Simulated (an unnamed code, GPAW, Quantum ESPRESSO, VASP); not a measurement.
# CaCo₂Ge₂ (I4/mmm, 5 atoms in the cell) computed with different codes at matched settings

Self-consistent single point.

```yaml
crystal:
  lattice:
    - [-2.00458, 2.00458, 5.22806]
    - [2.00458, -2.00458, 5.22806]
    - [2.00458, 2.00458, -5.22806]
  atoms:
    - { symbol: Ca, position: [0.00000, 0.00000, 0.00000] }
    - { symbol: Co, position: [0.25000, 0.75000, 0.50000] }
    - { symbol: Co, position: [0.75000, 0.25000, 0.50000] }
    - { symbol: Ge, position: [0.36710, 0.36710, 0.00000] }
    - { symbol: Ge, position: [0.63290, 0.63290, 0.00000] }
```

Shared settings, as the unnamed code writes them: kpoints.mp_grid.grid = 7 7 7; scf.occupations.method = fermi_dirac; scf.occupations.width = 0.0037 Ry. Potentials and cutoffs stand in the table.

```
code                                                              model  pressure (GPa)  largest force (eV/Å)   cutoff
----------------  -----------------------------------------------------  --------------  --------------------  -------
GPAW              PBEsol, GPAW PAW datasets PBEsol (made by gpaw-setup)           -6.64                 0.195   800 eV
VASP                         PBEsol, VASP's PBE PAW potentials (set 64)           -7.88                 0.260   300 eV
unnamed                                 PBEsol, PAW files made with PBE           -7.22                 0.243  30.9 Ry
Quantum ESPRESSO     PBEsol, PSlibrary ultrasoft (PBE) pseudopotentials           -6.42                 0.081    50 Ry
```

On the unnamed code's run: spin polarisation is off.

The spread over the programs that give each value: pressure within 1.46 GPa; largest force within 0.179 eV/Å.

The unnamed code's pressure is given at a fixed set of plane waves, as the other plane-wave codes print theirs; with its correction for the finite basis it is -7.17 GPa. In the force vectors, Quantum ESPRESSO lies more than 0.08 eV/Å from the median of the plane-wave programs.

VASP's run is marked for a possible Pulay error in its stress at this cutoff; no cutoff test was made.

The starting cell comes from a database of computed structures (which also holds hypothetical and non-ambient phases and stackings), without a prior relaxation at this level. Its lattice was rescaled by a random factor within 2.5 % of one.

Left out of this page: CP2K, Elk, FLEUR and SIESTA (not drawn, or without a comparable value).

Keys are those of the unnamed code.
